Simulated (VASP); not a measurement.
MgSe (relaxed from the zinc blende structure, space group F-43m) is relaxed at rising pressure, each step from the one before. Symmetry mostly holds the structure type, and other phases were not tried. The mesh follows the cell, and a change of mesh leaves a small step in the series.

Consider the following.

```
CELL_PARAMETERS angstrom
      0.00000     2.96797     2.96797
      2.96797     0.00000     2.96797
      2.96797     2.96797     0.00000
ATOMIC_POSITIONS crystal
  Mg 0.00000 0.00000 0.00000
  Se 0.25000 0.25000 0.25000
```

The numbers are results of PBEsol GGA, VASP's PBE PAW potentials (set 64) (plane waves; VASP), not measurements. Settings: 500 eV cut-off, 8×8×8 Γ-centred mesh, Gaussian smearing of 0.050 eV, potentials Mg Se.

```json
[
 {"P (GPa)": "0", "V (Å³/atom)": "26.14", "H − H(0) (eV/atom)": "0.000", "space group": "F-43m", "k-mesh": "8×8×8"},
 {"P (GPa)": "5", "V (Å³/atom)": "23.97", "H − H(0) (eV/atom)": "0.780", "space group": "F-43m", "k-mesh": "8×8×8"},
 {"P (GPa)": "10", "V (Å³/atom)": "…", "H − H(0) (eV/atom)": "…", "space group": "F-43m", "k-mesh": "8×8×8"},
 {"P (GPa)": "20", "V (Å³/atom)": "…", "H − H(0) (eV/atom)": "…", "space group": "F-43m", "k-mesh": "8×8×8"},
 {"P (GPa)": "30", "V (Å³/atom)": "18.95", "H − H(0) (eV/atom)": "4.060", "space group": "F-43m", "k-mesh": "9×9×9"},
 {"P (GPa)": "45", "V (Å³/atom)": "17.41", "H − H(0) (eV/atom)": "5.757", "space group": "F-43m", "k-mesh": "9×9×9"}
]
```

Problem. Fill in the missing entries.

Solution. 
- 10, V (Å³/atom): 22.47
- 10, H − H(0) (eV/atom): 1.503
- 20, V (Å³/atom): 20.38
- 20, H − H(0) (eV/atom): 2.836

Pressures at which the relaxation failed are left out.

The structure was generated: MgSe was put into the zinc blende type (F-43m), which need not be its known phase.
